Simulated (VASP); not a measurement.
# LaBi (I-4m2) in VASP: single point with r2SCAN

Aim: the single point of LaBi with r2SCAN.

Program: VASP 6.6.1. These are calculated values, not measurements. Logs are shortened: lines on timing, memory, paths and dates and some standing lists are left out, and cuts for length are marked.

### 1 The cell of the first run

It takes space group I-4m2 (No. 119, tetragonal). Conventional cell: a = 5.015 Å, b = 5.015 Å, c = 7.877 Å, α = 90.00°, β = 90.00°, γ = 90.00°. La (site symmetry -4m2) has 4 Bi at 3.19 Å within 4.2 Å. Within 4.2 Å of Bi (site symmetry -4m2) lie 4 La at 3.19 Å.

### 2 Single point, r2SCAN (epitaxial xy strain -4.0%)

POSCAR reads:

```
LaBi
1.0
    0.0000000000      3.5462599562      3.9384634516
    3.5462599562      0.0000000000      3.9384634516
    3.5462599562      3.5462599562      0.0000000000
La Bi
1 1
Direct
    0.0000000000      0.0000000000      0.0000000000
    0.2500000000      0.2500000000      0.2500000000
```

INCAR.step1 reads:

```
SYSTEM = LaBi
  PREC = Accurate
  ENCUT = 520
  ISMEAR = 0
  SIGMA = 0.01
  LREAL = .FALSE.
  LASPH = .TRUE.
  NELM = 60
  NBANDS = 20
  GGA = PE
  ALGO = Normal
  EDIFF = 1E-4
  LWAVE = .TRUE.
  LCHARG = .FALSE.
```

INCAR.step2 reads:

```
SYSTEM = LaBi
  PREC = Accurate
  ENCUT = 520
  EDIFF = 1E-7
  ISMEAR = 0
  SIGMA = 0.01
  LREAL = .FALSE.
  LASPH = .TRUE.
  NELM = 60
  ALGO = Normal
  ISIF = 2
  LWAVE = .FALSE.
  LCHARG = .TRUE.
  METAGGA = R2SCAN
  LMIXTAU = .TRUE.
  LELF = .TRUE.
  LVHAR = .TRUE.
  NBANDS = 20
  ISTART = 1
```

KPOINTS reads:

```
regular mesh
0
G
  6 6 6
  0 0 0
```

Potentials or basis: VASP PAW PBE potentials, release 64 (La, Bi_d).

Started as:

```bash
$ cat potpaw_PBE.64/La/POTCAR potpaw_PBE.64/Bi_d/POTCAR > POTCAR
$ cp INCAR.step1 INCAR
$ mpirun -np 1 vasp_std > vasp.out
$ cp INCAR.step2 INCAR
$ mpirun -np 1 vasp_std > vasp.out
```

OUTCAR:

```text
SYSTEM = LaBi
   PREC = Accurate
   ENCUT = 520
   EDIFF = 1E-7
   ISMEAR = 0
   LREAL = .FALSE.
   LASPH = .TRUE.
   NELM = 60
   ISIF = 2
   METAGGA = R2SCAN
   ISTART = 1

 ion  position               nearest neighbor table
   1  0.000  0.000  0.000-   2 3.19   2 3.19   2 3.19   2 3.19
   2  0.250  0.250  0.250-   1 3.19   1 3.19   1 3.19   1 3.19

  LATTYP: Found a body centered tetragonal cell.
 ALAT       =     5.0151689258
 C/A-ratio  =     1.5706204556

  Lattice vectors:

 A1 = (  -3.5462599562,   0.0000000000,   3.9384634516)
 A2 = (   3.5462599562,   0.0000000000,   3.9384634516)
 A3 = (   0.0000000000,   3.5462599562,  -3.9384634516)

Analysis of symmetry for initial positions (statically):
=====================================================================
 Subroutine PRICEL returns:
 Original cell was already a primitive cell.

 Routine SETGRP: Setting up the symmetry group for a
 body centered tetragonal supercell.

 Subroutine GETGRP returns: Found  8 space group operations
 (whereof  8 operations were pure point group operations)
 out of a pool of 16 trial point group operations.

The static configuration has the point symmetry D_2d.

Analysis of symmetry for dynamics (positions and initial velocities):
=====================================================================
 Subroutine PRICEL returns:
 Original cell was already a primitive cell.

 Routine SETGRP: Setting up the symmetry group for a
 body centered tetragonal supercell.

 Subroutine GETGRP returns: Found  8 space group operations
 (whereof  8 operations were pure point group operations)
 out of a pool of 16 trial point group operations.

The dynamic configuration has the point symmetry D_2d.

 Subroutine INISYM returns: Found  8 space group operations
 (whereof  8 operations are pure point group operations),
 and found     1 'primitive' translations

----------------------------------------------------------------------------------------

                                     Primitive cell

  volume of cell :      99.0599

  direct lattice vectors                    reciprocal lattice vectors
     0.000000000  3.546259956  3.938463452    -0.140993612  0.140993612  0.126953063
     3.546259956  0.000000000  3.938463452     0.140993612 -0.140993612  0.126953063
     3.546259956  3.546259956  0.000000000     0.140993612  0.140993612 -0.126953063

  length of vectors
     5.299759809  5.299759809  5.015168926     0.236379943  0.236379943  0.236379943

  position of ions in fractional coordinates (direct lattice)
     0.000000000  0.000000000  0.000000000
     0.250000000  0.250000000  0.250000000

  ion indices of the primitive-cell ions
   primitive index   ion index
                 1           1
                 2           2

----------------------------------------------------------------------------------------

 KPOINTS: regular mesh

Automatic generation of k-mesh.
 Grid dimensions read from file:
 generate k-points for:    6    6    6

 Generating k-lattice:

  Cartesian coordinates                     Fractional coordinates (reciprocal lattice)
    -0.023498935  0.023498935  0.021158844     0.166666667  0.000000000  0.000000000
     0.023498935 -0.023498935  0.021158844     0.000000000  0.166666667  0.000000000
     0.023498935  0.023498935 -0.021158844    -0.000000000 -0.000000000  0.166666667

  Length of vectors
     0.039396657  0.039396657  0.039396657

  Shift w.r.t. Gamma in fractional coordinates (k-lattice)
     0.000000000  0.000000000  0.000000000

 Subroutine IBZKPT returns following result:
 ===========================================

 Found     30 irreducible k-points:

 Following reciprocal coordinates:
            Coordinates               Weight
  0.000000  0.000000  0.000000      1.000000
  0.166667  0.000000  0.000000      8.000000
  0.333333 -0.000000  0.000000      8.000000
  0.500000 -0.000000  0.000000      4.000000
  0.166667  0.166667  0.000000      2.000000
  0.333333  0.166667  0.000000      8.000000
[... 16 lines left out ...]
  0.333333  0.000000  0.333333      4.000000
  0.500000 -0.000000  0.333333     16.000000
 [... further k-points ...]
   k-points           NKPTS =     30   k-points in BZ     NKDIM =     30   number of bands    NBANDS=     20
   number of dos      NEDOS =    301   number of ions     NIONS =      2
   total plane-waves  NPLWV =  64000
   dimension x,y,z NGX =    40 NGY =   40 NGZ =   40
   dimension x,y,z NGXF=    80 NGYF=   80 NGZF=   80
   ions per type =               1   1
   NGX,Y,Z   is equivalent  to a cutoff of  12.55, 12.55, 13.26 a.u.
   NGXF,Y,Z  is equivalent  to a cutoff of  25.09, 25.09, 26.52 a.u.
 SYSTEM =  LaBi
   PREC   = accura    normal or accurate (medium, high low for compatibility)
   ISTART =      1    job   : 0-new  1-cont  2-samecut
   ICHARG =      0    charge: 1-file 2-atom 10-const
   ISPIN  =      1    spin polarized calculation?
   LNONCOLLINEAR =      F non collinear calculations
   LSORBIT =      F    spin-orbit coupling
   LASPH  =      T    aspherical Exc in radial PAW
   ENCUT  =  520.0 eV  38.22 Ry    6.18 a.u.   9.85  9.85  9.32*2*pi/ulx,y,z
   NELM   =     60;   NELMIN=  2; NELMDL=  0     # of ELM steps
   EDIFF  = 0.1E-06   stopping-criterion for ELM
   LREAL  =      F    real-space projection
   EDIFFG = 0.1E-05   stopping-criterion for IOM
   NSW    =      0    number of steps for IOM
   IBRION =     -1    ionic relax: 0-MD 1-quasi-New 2-CG
   NFREE  =      0    steps in history (QN), initial steepest desc. (CG)
   ISIF   =      2    stress and relaxation
   ISYM   =      2    0-nonsym 1-usesym 2-fastsym
   POTIM  = 0.5000    time-step for ionic-motion
   TEBEG  =    0.0;   TEEND  =   0.0 temperature during run
   PSTRESS=    0.0 pullay stress
   NELECT =      26.0000    total number of electrons
   NUPDOWN=      -1.0000    fix difference up-down
   EMIN   =  10.00;   EMAX   =-10.00  energy-range for DOS
   EFERMI =   0.00;   METHOD = LEGACY
   ISMEAR =     0;   SIGMA  =   0.01  broadening in eV -4-tet -1-fermi 0-gaus
   EFERMI_NEDOS =   21; number of points for ismear=-14 and -15
   IALGO  =     38    algorithm
   IMIX   =      4    mixing-type and parameters
     AMIX     =   0.40;   BMIX     =  1.00
     AMIX_MAG =   1.60;   BMIX_MAG =  1.00
  volume/ion in A,a.u.               =      49.53       334.24
  Fermi-wavevector in a.u.,A,eV,Ry     =   1.048174  1.980761 14.948290  1.098668
  Thomas-Fermi vector in A             =   2.183084
   LORBIT       =      0    0 simple, 1 ext, 2 COOP (PROOUT), +10 PAW based schemes
   METAGGA = R2SCAN    functional components
   LHFCALC =     F    Hartree Fock is set to
   AEXX    =    0.0000 exact exchange contribution
   IVDW    =     0    specifies the selected vdW correction
   LEPSILON=     F    determine dielectric tensor
   LRPA    =     F    only Hartree local field effects (RPA)
 non-spin polarized calculation
 Gauss-broadening in eV      SIGMA  =   0.01
  energy-cutoff  :      520.00
  volume of cell :       99.06
 maximum number of plane-waves:      2690
   NGX = 19   NGY = 19   NGZ = 19

 number of electron      26.0000001 magnetization

 Free energy of the ion-electron system (eV)
  ---------------------------------------------------
  ext. energy  EPLUGINS =         0.00000000
  ---------------------------------------------------
  free energy    TOTEN  =       -89.76543631 eV

  energy without entropy =      -89.76543631  energy(sigma->0) =      -89.76543631

 E-fermi :   3.6487     XC(G=0):  -8.3760

 val. band max:        3.5363804550   @ k =   0.5000   0.5000   0.0000
 cond. band min:       4.7566436366   @ k =   0.5000   0.5000   0.0000
 fundamental gap:      1.2202631816
 Fermi energy:         3.6487384584

 k-point     1 :       0.0000    0.0000    0.0000
  band No.  band energies     occupation
      1     -30.4064      2.00000
      2     -18.0456      2.00000
      3     -18.0456      2.00000
      4     -18.0347      2.00000
      5     -17.9896      2.00000
      6     -17.9811      2.00000
[... 12 lines left out ...]
     19       5.9675      0.00000
     20       5.9824      0.00000

 k-point     2 :       0.1667    0.0000    0.0000
  band No.  band energies     occupation
      1     -30.4055      2.00000
      2     -18.0438      2.00000
      3     -18.0416      2.00000
      4     -18.0296      2.00000
      5     -17.9895      2.00000
      6     -17.9813      2.00000
[... 12 lines left out ...]
     19       5.9611      0.00000
     20       5.9806      0.00000

 k-point     3 :       0.3333   -0.0000    0.0000
  band No.  band energies     occupation
      1     -30.4037      2.00000
      2     -18.0402      2.00000
      3     -18.0362      2.00000
      4     -18.0165      2.00000
      5     -17.9892      2.00000
      6     -17.9817      2.00000
[... 12 lines left out ...]
     19       5.9568      0.00000
     20       5.9798      0.00000

 k-point     4 :       0.5000   -0.0000    0.0000
  band No.  band energies     occupation
      1     -30.4028      2.00000
      2     -18.0385      2.00000
      3     -18.0341      2.00000
      4     -18.0093      2.00000
      5     -17.9890      2.00000
      6     -17.9819      2.00000
[... 12 lines left out ...]
     19       5.9608      0.00000
     20       5.9794      0.00000

 k-point     5 :       0.1667    0.1667    0.0000
  band No.  band energies     occupation
      1     -30.4054      2.00000
      2     -18.0421      2.00000
      3     -18.0421      2.00000
      4     -18.0271      2.00000
      5     -17.9899      2.00000
      6     -17.9808      2.00000
[... 12 lines left out ...]
     19       5.9838      0.00000
     20       5.9981      0.00000

 k-point     6 :       0.3333    0.1667    0.0000
  band No.  band energies     occupation
      1     -30.4041      2.00000
      2     -18.0386      2.00000
      3     -18.0376      2.00000
      4     -18.0167      2.00000
      5     -17.9900      2.00000
      6     -17.9809      2.00000
[... 12 lines left out ...]
     19       5.9726      0.00000
     20       6.0070      0.00000

 k-point     7 :       0.5000    0.1667    0.0000
  band No.  band energies     occupation
      1     -30.4028      2.00000
      2     -18.0368      2.00000
      3     -18.0333      2.00000
      4     -18.0080      2.00000
      5     -17.9895      2.00000
      6     -17.9815      2.00000
[... 12 lines left out ...]
     19       5.9661      0.00000
     20       6.0045      0.00000
[... 277 lines left out ...]
 k-point    20 :      -0.3333    0.3333    0.1667
  band No.  band energies     occupation
      1     -30.4021      2.00000
      2     -18.0359      2.00000
      3     -18.0288      2.00000
      4     -18.0056      2.00000
      5     -17.9898      2.00000
      6     -17.9819      2.00000
[... 12 lines left out ...]
     19       5.9683      0.00000
     20       6.0306      0.00000

 k-point    21 :      -0.1667    0.3333    0.1667
  band No.  band energies     occupation
      1     -30.4024      2.00000
      2     -18.0380      2.00000
      3     -18.0279      2.00000
      4     -18.0119      2.00000
      5     -17.9893      2.00000
      6     -17.9824      2.00000
[... 12 lines left out ...]
     19       5.9674      0.00000
     20       6.0372      0.00000

 k-point    22 :      -0.3333    0.5000    0.1667
  band No.  band energies     occupation
      1     -30.4023      2.00000
      2     -18.0334      2.00000
      3     -18.0301      2.00000
      4     -18.0032      2.00000
      5     -17.9905      2.00000
      6     -17.9809      2.00000
[... 12 lines left out ...]
     19       5.9771      0.00000
     20       6.0707      0.00000

 k-point    23 :       0.3333    0.0000    0.3333
  band No.  band energies     occupation
      1     -30.4025      2.00000
      2     -18.0392      2.00000
      3     -18.0213      2.00000
      4     -18.0204      2.00000
      5     -17.9897      2.00000
      6     -17.9827      2.00000
[... 12 lines left out ...]
     19       6.0002      0.00000
     20       6.0080      0.00000

 k-point    24 :       0.5000   -0.0000    0.3333
  band No.  band energies     occupation
      1     -30.4016      2.00000
      2     -18.0375      2.00000
      3     -18.0210      2.00000
      4     -18.0107      2.00000
      5     -17.9900      2.00000
      6     -17.9829      2.00000
[... 12 lines left out ...]
     19       5.9833      0.00000
     20       6.0072      0.00000

 [... further k-points ...]

------------------------ aborting loop because EDIFF is reached ----------------------------------------

  FORCE on cell =-STRESS in cart. coord.  units (eV):
  Direction    XX          YY          ZZ          XY          YZ          ZX
  --------------------------------------------------------------------------------------
  -------------------------------------------------------------------------------------
  Total        0.2511249      0.2511249     -0.0489576      0.0000000      0.0000000     -0.0000000
  in kB        4.0616494      4.0616494     -0.7918312      0.0000000      0.0000000     -0.0000000
  external PRESSURE =       2.4438225 kB  Pullay stress =       0.0000000 kB

 VOLUME and BASIS-vectors are now :
 -----------------------------------------------------------------------------
  energy-cutoff  :      520.00
  volume of cell :       99.06
      direct lattice vectors                 reciprocal lattice vectors
     0.000000000  3.546259956  3.938463452    -0.140993612  0.140993612  0.126953063
     3.546259956  0.000000000  3.938463452     0.140993612 -0.140993612  0.126953063
     3.546259956  3.546259956  0.000000000     0.140993612  0.140993612 -0.126953063

 POSITION                                       TOTAL-FORCE (eV/Angst)
 -----------------------------------------------------------------------------------
      0.00000      0.00000      0.00000         0.000000      0.000000      0.000000
      1.77313      1.77313      1.96923        -0.000000     -0.000000     -0.000000
 -----------------------------------------------------------------------------------
    total drift:                                0.000000      0.000000     -0.000000

  FREE ENERGIE OF THE ION-ELECTRON SYSTEM (eV)
  ---------------------------------------------------
  free  energy   TOTEN  =       -89.7654363093 eV

  energy  without entropy=      -89.7654363093  energy(sigma->0) =      -89.76543631
```

Run time: 7.2 min. Hardware: 1 thread of Intel Xeon 8259CL, shared host; peak memory 0.3 GiB.

What came out:

- Free energy: -89.7654 eV
- Pressure: 0.2 GPa
- Band gap on the k mesh: 1.22 eV

Caveat: the cell differs from its parent crystal (epitaxial xy strain -4.0%); the PAW data sets were made with another functional, which shifts forces and pressure a little; spin-orbit coupling is left out, which moves the levels of the heavy elements. A k mesh can miss the band edges.
